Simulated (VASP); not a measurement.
Computed with PBE GGA + U (Dudarev), VASP's PBE PAW potentials (set 64) (plane waves; VASP).

Input for VASP

### POSCAR
```
TiN
2.120
  0.0000000000   1.0000000000   1.0000000000
  1.0000000000   0.0000000000   1.0000000000
  1.0000000000   1.0000000000   0.0000000000
Ti N
1 1
Cartesian
  0.0000000000   0.0000000000   0.0000000000
  1.0000000000   1.0000000000   1.0000000000
```

### KPOINTS
```
kpoints
0
G
13 13 13
0 0 0
```

INCAR:
```
SYSTEM = TiN
PREC = Accurate
ENCUT = 520
EDIFF = 1E-6
NELM = 100
ALGO = Normal
LREAL = .FALSE.
LASPH = .TRUE.
ISMEAR = 1
SIGMA = 0.1
GGA = PE
LMAXMIX = 4
LWAVE = .FALSE.
LCHARG = .FALSE.
ISIF = 2
LDAU = .TRUE.
LDAUTYPE = 2
LDAUL = 2 -1
LDAUU = 8.0 0
LDAUJ = 0 0
LDAUPRINT = 1
LORBIT = 10
```

POTCAR, in this order: Ti_sv N (PBE.64 set). Program: vasp_std.

The run wrote:

**OSZICAR**
```
       N       E                     dE             d eps       ncg     rms          rms(c)
DAV:   1     0.150708857882E+03    0.15071E+03   -0.90641E+03  2016   0.170E+03
DAV:   2    -0.672164874583E+01   -0.15743E+03   -0.15163E+03  2148   0.423E+02
DAV:   3    -0.196607213769E+02   -0.12939E+02   -0.12602E+02  2484   0.118E+02
DAV:   4    -0.202851133933E+02   -0.62439E+00   -0.62346E+00  2864   0.249E+01
DAV:   5    -0.203040545407E+02   -0.18941E-01   -0.18939E-01  2532   0.373E+00    0.183E+01
DAV:   6    -0.135361762165E+02    0.67679E+01   -0.32979E+01  2600   0.769E+01    0.553E+00
DAV:   7    -0.135884081370E+02   -0.52232E-01   -0.22377E+00  2332   0.160E+01    0.399E+00
DAV:   8    -0.136097333718E+02   -0.21325E-01   -0.87663E-01  2184   0.935E+00    0.238E+00
DAV:   9    -0.135666273010E+02    0.43106E-01   -0.12503E-01  2588   0.331E+00    0.105E+00
DAV:  10    -0.135652664617E+02    0.13608E-02   -0.95275E-02  2120   0.463E+00    0.836E-01
DAV:  11    -0.135607999603E+02    0.44665E-02   -0.18593E-02  2208   0.237E+00    0.111E-01
DAV:  12    -0.135608034014E+02   -0.34411E-05   -0.45160E-04  2712   0.270E-01    0.110E-01
DAV:  13    -0.135607553229E+02    0.48078E-04   -0.32349E-04  2208   0.255E-01    0.126E-02
DAV:  14    -0.135607503813E+02    0.49417E-05   -0.10231E-05  2312   0.434E-02    0.771E-03
DAV:  15    -0.135607502064E+02    0.17489E-06   -0.18410E-06  1464   0.220E-02
   1 F= -.13560750E+02 E0= -.13560732E+02  d E =-.558638E-04
```

OUTCAR:
```
------------------------ aborting loop because EDIFF is reached ----------------------------------------
  FORCE on cell =-STRESS in cart. coord.  units (eV):
  Direction    XX          YY          ZZ          XY          YZ          ZX
  --------------------------------------------------------------------------------------
  Total        3.2657676      3.2657676      3.2657676     -0.0000000      0.0000000      0.0000000
  in kB      274.5732855    274.5732855    274.5732855     -0.0000000      0.0000000      0.0000000
  external PRESSURE =     274.5732855 kB  Pullay stress =       0.0000000 kB
  volume of cell :       19.06
      direct lattice vectors                 reciprocal lattice vectors
     0.000000000  2.120000000  2.120000000    -0.235849057  0.235849057  0.235849057
     2.120000000  0.000000000  2.120000000     0.235849057 -0.235849057  0.235849057
     2.120000000  2.120000000  0.000000000     0.235849057  0.235849057 -0.235849057
 POSITION                                       TOTAL-FORCE (eV/Angst)
 -----------------------------------------------------------------------------------
      0.00000      0.00000      0.00000        -0.000000      0.000000      0.000000
      2.12000      2.12000      2.12000         0.000000     -0.000000     -0.000000
 -----------------------------------------------------------------------------------
    total drift:                                0.000000     -0.000000     -0.000000
  FREE ENERGIE OF THE ION-ELECTRON SYSTEM (eV)
  ---------------------------------------------------
  free  energy   TOTEN  =       -13.5607502064 eV

  energy  without entropy=      -13.5606943425  energy(sigma->0) =      -13.56073159

 total charge

# of ion       s       p       d       tot
------------------------------------------
    1        2.206   6.263   1.709  10.178
    2        1.241   2.577   0.000   3.819
--------------------------------------------------
tot          3.447   8.841   1.709  13.996
```
(Selected blocks of OUTCAR.)

### OUTCAR
```
 val. band max:       12.8205279731   @ k =  -0.1538   0.0769   0.0000

 cond. band min:      12.8496180927   @ k =   0.1538   0.0000   0.0000


 Fermi energy:        12.8456289771

 k-point     1 :       0.0000    0.0000    0.0000
  band No.  band energies     occupation
      1     -47.4880      2.00000
      2     -23.4095      2.00000
      3     -23.4095      2.00000
      4     -23.4095      2.00000
      5      -5.2295      2.00000
      6      10.0124      2.00000
      7      10.0124      2.00000
      8      10.0124      2.00000
      9      12.3494      2.00000
     10      12.3494      2.00000
     11      12.3494      2.00000
     12      13.6185     -0.00000

 k-point     2 :       0.0769    0.0000    0.0000
  band No.  band energies     occupation
      1     -47.4829      2.00000
      2     -23.4445      2.00000
      3     -23.4126      2.00000
      4     -23.4126      2.00000
      5      -5.1133      2.00000
      6       9.4450      2.00000
      7       9.6706      2.00000
      8       9.6706      2.00000
      9      12.5011      2.00001
     10      12.5011      2.00001
     11      12.5539      2.00030
     12      14.0087     -0.00000

 k-point     3 :       0.1538    0.0000    0.0000
  band No.  band energies     occupation
      1     -47.4686      2.00000
      2     -23.5405      2.00000
      3     -23.4211      2.00000
      4     -23.4211      2.00000
      5      -4.7806      2.00000
      6       8.2369      2.00000
      7       8.9752      2.00000
      8       8.9752      2.00000
      9      12.8496      0.93254
     10      12.8496      0.93254
     11      12.8874      0.35627
     12      14.9299      0.00000

 k-point     4 :       0.2308    0.0000    0.0000
  band No.  band energies     occupation
      1     -47.4485      2.00000
      2     -23.6735      2.00000
      3     -23.4332      2.00000
      4     -23.4332      2.00000
      5      -4.2773      2.00000
      6       6.8812      2.00000
...
```

The compound is TiN in the rock salt structure. The cell was not relaxed at this level. The run is one of a series of settings (LDAU = .TRUE., LDAUJ = 0 0, LDAUL = 2 -1, LDAUTYPE = 2, LDAUU = 8.0 0 against the base run), some of them coarse on purpose. The electron count is odd and the run is not spin-polarised, which forces a metal.
